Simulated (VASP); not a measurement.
# SrNbO3 (Pm-3m) in VASP: further runs

Runs on SrNbO3. Level: PBEsol. Tasks: single point.

Program: VASP 6.6.1. These are calculated values, not measurements. Logs are shortened: lines on timing, memory, paths and dates and some standing lists are left out, and cuts for length are marked.

**1. The cell of the first run**

Symmetry: Pm-3m, No. 221, cubic system. The conventional cell has a = 4.018 Å, b = 4.018 Å, c = 4.018 Å, α = 90.00°, β = 90.00°, γ = 90.00°. Sr (site symmetry m-3m) has 12 O at 2.84 Å and 8 Nb at 3.48 Å within 3.7 Å. Nb (site symmetry m-3m) has 6 O at 2.01 Å within 2.7 Å. Within 2.7 Å of O (site symmetry 4/mmm) lie 2 Nb at 2.01 Å.

**2. Single point, PBEsol**

INCAR

```
SYSTEM = SrNbO3
PREC = Accurate ; ENCUT = 600
EDIFF = 1E-6 ; ISMEAR = 0
SIGMA = 0.1 ; LREAL = .False.
LASPH = .True. ; NELM = 120
ALGO = Normal ; ISIF = 2
LWAVE = .False. ; LCHARG = .False.
GGA = PS ; NBANDS = 28
GGA_COMPAT = .False.
```

KPOINTS

```
regular mesh
0
Gamma
  10 10 10
  0 0 0
```

POSCAR

```
SrNbO3
1.0
    4.0183836643      0.0000000000      0.0000000000
    0.0000000000      4.0183836643      0.0000000000
    0.0000000000      0.0000000000      4.0183836643
Sr Nb O
1 1 3
Direct
    0.0000000000      0.0000000000      0.0000000000
    0.5000000000      0.5000000000      0.5000000000
    0.5000000000      0.5000000000      0.0000000000
    0.0000000000      0.5000000000      0.5000000000
    0.5000000000      0.0000000000      0.5000000000
```

Potentials or basis: VASP PAW PBE potentials, release 64 (Sr_sv, Nb_sv, O).

On the command line:

```console
cat potpaw_PBE.64/Sr_sv/POTCAR potpaw_PBE.64/Nb_sv/POTCAR potpaw_PBE.64/O/POTCAR > POTCAR
mpirun -np 1 vasp_std > vasp.out
```

OUTCAR:

```text
SYSTEM = SrNbO3
   PREC = Accurate
   ENCUT = 600
   EDIFF = 1E-6
   ISMEAR = 0
   LREAL = .False.
   LASPH = .True.
   NELM = 120
   ISIF = 2
   GGA = PS

 ion  position               nearest neighbor table
   1  0.000  0.000  0.000-   3 2.84   4 2.84   5 2.84   4 2.84   5 2.84   3 2.84   4 2.84   4 2.84
                             3 2.84   5 2.84   5 2.84   3 2.84   2 3.48   2 3.48   2 3.48   2 3.48
   2  0.500  0.500  0.500-   3 2.01   4 2.01   5 2.01   3 2.01   5 2.01   4 2.01   1 3.48   1 3.48
                             1 3.48   1 3.48   1 3.48   1 3.48   1 3.48   1 3.48
   3  0.500  0.500  0.000-   2 2.01   2 2.01   1 2.84   1 2.84   1 2.84   1 2.84
   4  0.000  0.500  0.500-   2 2.01   2 2.01   1 2.84   1 2.84   1 2.84   1 2.84
   5  0.500  0.000  0.500-   2 2.01   2 2.01   1 2.84   1 2.84   1 2.84   1 2.84

  LATTYP: Found a simple cubic cell.
 ALAT       =     4.0183836643

  Lattice vectors:

 A1 = (   4.0183836643,   0.0000000000,   0.0000000000)
 A2 = (   0.0000000000,   4.0183836643,   0.0000000000)
 A3 = (   0.0000000000,   0.0000000000,   4.0183836643)

Analysis of symmetry for initial positions (statically):
=====================================================================
 Subroutine PRICEL returns:
 Original cell was already a primitive cell.

 Routine SETGRP: Setting up the symmetry group for a
 simple cubic supercell.

 Subroutine GETGRP returns: Found 48 space group operations
 (whereof 48 operations were pure point group operations)
 out of a pool of 48 trial point group operations.

The static configuration has the point symmetry O_h .

Analysis of symmetry for dynamics (positions and initial velocities):
=====================================================================
 Subroutine PRICEL returns:
 Original cell was already a primitive cell.

 Routine SETGRP: Setting up the symmetry group for a
 simple cubic supercell.

 Subroutine GETGRP returns: Found 48 space group operations
 (whereof 48 operations were pure point group operations)
 out of a pool of 48 trial point group operations.

The dynamic configuration has the point symmetry O_h .

 Subroutine INISYM returns: Found 48 space group operations
 (whereof 48 operations are pure point group operations),
 and found     1 'primitive' translations

----------------------------------------------------------------------------------------

                                     Primitive cell

[... 96 lines left out ...]
   EDIFF  = 0.1E-05   stopping-criterion for ELM
   LREAL  =      F    real-space projection
   EDIFFG = 0.1E-04   stopping-criterion for IOM
   NSW    =      0    number of steps for IOM
   IBRION =     -1    ionic relax: 0-MD 1-quasi-New 2-CG
   NFREE  =      0    steps in history (QN), initial steepest desc. (CG)
   ISIF   =      2    stress and relaxation
   ISYM   =      2    0-nonsym 1-usesym 2-fastsym
   POTIM  = 0.5000    time-step for ionic-motion
   TEBEG  =    0.0;   TEEND  =   0.0 temperature during run
   PSTRESS=    0.0 pullay stress
   NELECT =      41.0000    total number of electrons
   NUPDOWN=      -1.0000    fix difference up-down
   EMIN   =  10.00;   EMAX   =-10.00  energy-range for DOS
   EFERMI =   0.00;   METHOD = LEGACY
   ISMEAR =     0;   SIGMA  =   0.10  broadening in eV -4-tet -1-fermi 0-gaus
   EFERMI_NEDOS =   21; number of points for ismear=-14 and -15
   IALGO  =     38    algorithm
   IMIX   =      4    mixing-type and parameters
     AMIX     =   0.40;   BMIX     =  1.00
     AMIX_MAG =   1.60;   BMIX_MAG =  1.00
  volume/ion in A,a.u.               =      12.98        87.58
  Fermi-wavevector in a.u.,A,eV,Ry     =   1.404811  2.654709 26.851034  1.973495
  Thomas-Fermi vector in A             =   2.527336
   LORBIT       =      0    0 simple, 1 ext, 2 COOP (PROOUT), +10 PAW based schemes
   GGA     = PS    functional components
   LHFCALC =     F    Hartree Fock is set to
   AEXX    =    0.0000 exact exchange contribution
   IVDW    =     0    specifies the selected vdW correction
   LEPSILON=     F    determine dielectric tensor
   LRPA    =     F    only Hartree local field effects (RPA)
 non-spin polarized calculation
 Gauss-broadening in eV      SIGMA  =   0.10
  energy-cutoff  :      600.00
  volume of cell :       64.89
 maximum number of plane-waves:      2208
   NGX = 17   NGY = 17   NGZ = 17

 number of electron      41.0000009 magnetization

 Free energy of the ion-electron system (eV)
  ---------------------------------------------------
  ext. energy  EPLUGINS =         0.00000000
  ---------------------------------------------------
  free energy    TOTEN  =       -43.08383743 eV

  energy without entropy =      -43.07497847  energy(sigma->0) =      -43.07940795

 E-fermi :   7.7425     XC(G=0): -11.3892

 val. band max:        7.7159701312   @ k =   0.5000   0.2000   0.0000
 cond. band min:       7.7543346907   @ k =   0.2000   0.2000   0.1000
 fundamental gap:      0.0383645595
 Fermi energy:         7.7425271952

 k-point     1 :       0.0000    0.0000    0.0000
  band No.  band energies     occupation
      1     -48.7863      2.00000
      2     -28.5973      2.00000
      3     -25.0260      2.00000
      4     -25.0260      2.00000
      5     -25.0260      2.00000
      6     -12.8227      2.00000
[... 733 lines left out ...]
     27      11.4274      0.00000
     28      12.3441      0.00000

 [... further k-points ...]

------------------------ aborting loop because EDIFF is reached ----------------------------------------

  FORCE on cell =-STRESS in cart. coord.  units (eV):
  Direction    XX          YY          ZZ          XY          YZ          ZX
  --------------------------------------------------------------------------------------
  -------------------------------------------------------------------------------------
  Total       -0.0781985     -0.0781985     -0.0781985     -0.0000000     -0.0000000     -0.0000000
  in kB       -1.9308781     -1.9308781     -1.9308781     -0.0000000     -0.0000000     -0.0000000
  external PRESSURE =      -1.9308781 kB  Pullay stress =       0.0000000 kB

 VOLUME and BASIS-vectors are now :
 -----------------------------------------------------------------------------
  energy-cutoff  :      600.00
  volume of cell :       64.89
      direct lattice vectors                 reciprocal lattice vectors
     4.018383664  0.000000000  0.000000000     0.248856277  0.000000000  0.000000000
     0.000000000  4.018383664  0.000000000     0.000000000  0.248856277  0.000000000
     0.000000000  0.000000000  4.018383664     0.000000000  0.000000000  0.248856277

 POSITION                                       TOTAL-FORCE (eV/Angst)
 -----------------------------------------------------------------------------------
      0.00000      0.00000      0.00000         0.000000      0.000000      0.000000
      2.00919      2.00919      2.00919         0.000000      0.000000      0.000000
      2.00919      2.00919      0.00000         0.000000      0.000000      0.000000
      0.00000      2.00919      2.00919         0.000000      0.000000      0.000000
      2.00919      0.00000      2.00919         0.000000      0.000000      0.000000
 -----------------------------------------------------------------------------------
    total drift:                                0.000000     -0.000000     -0.000000

  FREE ENERGIE OF THE ION-ELECTRON SYSTEM (eV)
  ---------------------------------------------------
  free  energy   TOTEN  =       -43.0838374320 eV

  energy  without entropy=      -43.0749784652  energy(sigma->0) =      -43.07940795
```

OSZICAR:

```text
N       E                     dE             d eps       ncg     rms          rms(c)
DAV:   1     0.390205495045E+03    0.39021E+03   -0.24841E+04  3136   0.164E+03
DAV:   2    -0.191043998732E+02   -0.40931E+03   -0.39742E+03  3872   0.479E+02
DAV:   3    -0.480416639330E+02   -0.28937E+02   -0.28634E+02  5084   0.115E+02
DAV:   4    -0.492038121302E+02   -0.11621E+01   -0.11555E+01  4984   0.186E+01
DAV:   5    -0.492303022958E+02   -0.26490E-01   -0.26444E-01  4608   0.257E+00    0.198E+01
DAV:   6    -0.432279496230E+02    0.60024E+01   -0.32799E+01  4808   0.362E+01    0.121E+01
DAV:   7    -0.431108091675E+02    0.11714E+00   -0.21803E+00  4376   0.967E+00    0.808E+00
DAV:   8    -0.430864025089E+02    0.24407E-01   -0.33614E-01  4636   0.444E+00    0.693E-01
DAV:   9    -0.430834543111E+02    0.29482E-02   -0.49276E-02  5036   0.131E+00    0.472E-01
DAV:  10    -0.430837845851E+02   -0.33027E-03   -0.47125E-03  4992   0.570E-01    0.179E-01
DAV:  11    -0.430838145554E+02   -0.29970E-04   -0.58049E-04  4664   0.223E-01    0.611E-02
DAV:  12    -0.430838379815E+02   -0.23426E-04   -0.13168E-04  4464   0.882E-02    0.156E-02
DAV:  13    -0.430838374922E+02    0.48930E-06   -0.13617E-05  4780   0.331E-02    0.132E-02
DAV:  14    -0.430838374320E+02    0.60166E-07   -0.14588E-06  3448   0.945E-03
   1 F= -.43083837E+02 E0= -.43079408E+02  d E =-.885897E-02
```

Wall time 82 s (1 thread of Intel Xeon 8481C, shared host); peak memory 0.26 GiB.

What came out:

```
Free energy            : -43.0838 eV
Pressure               : -0.2 GPa
Band gap on the k mesh : zero (an odd number of electrons rules out a gap without spin polarisation)
```

Caveat: the PAW data sets were made with another functional, which shifts forces and pressure a little; an odd number of electrons without spin polarisation forces a metal; a magnetic or distorted state may lie lower.

**3. Single point, PBEsol**

INCAR

```
PREC = Accurate ; ENCUT = 600
EDIFF = 1E-6 ; ISMEAR = 0
SIGMA = 0.1 ; LREAL = False
LASPH = True ; NELM = 120
ALGO = Normal ; ISIF = 2
LWAVE = False ; LCHARG = False
GGA = PS ; NBANDS = 28
GGA_COMPAT = False
```

KPOINTS

```
regular mesh
0
Gamma
  10 10 10
```

POSCAR is that of step 2.

Potentials or basis: VASP PAW PBE potentials, release 64 (Sr_sv, Nb_sv, O).

On the command line:

```console
cat potpaw_PBE.64/Sr_sv/POTCAR potpaw_PBE.64/Nb_sv/POTCAR potpaw_PBE.64/O/POTCAR > POTCAR
mpirun -np 1 vasp_std > vasp.out
```

Wall time 82 s (1 thread of Intel Xeon 8481C, shared host); peak memory 0.26 GiB.

The run converged. Its results:

* Free energy: -43.0838 eV
* Pressure: -0.2 GPa
* Band gap on the k mesh: zero (an odd number of electrons rules out a gap without spin polarisation)

Levels at points of the mesh, in eV from the Fermi level:
```tsv
k point	band 18	band 19	band 20	band 21	band 22	band 23
(0.00, 0.00, 0.00)	-4.02	-4.02	-4.02	-1.23	-1.23	-1.23
(0.50, 0.00, 0.00)	-5.46	-4.24	-4.24	-0.92	1.49	1.49
(0.50, 0.50, 0.00)	-5.13	-4.71	-3.69	1.53	1.53	2.40
(0.50, 0.50, 0.50)	-3.61	-3.61	-3.61	2.79	2.79	2.79
```

Caveat: the PAW data sets were made with another functional, which shifts forces and pressure a little; an odd number of electrons without spin polarisation forces a metal; a magnetic or distorted state may lie lower.

The gap in the log of VASP goes by the Fermi energy; the results here count the filled bands.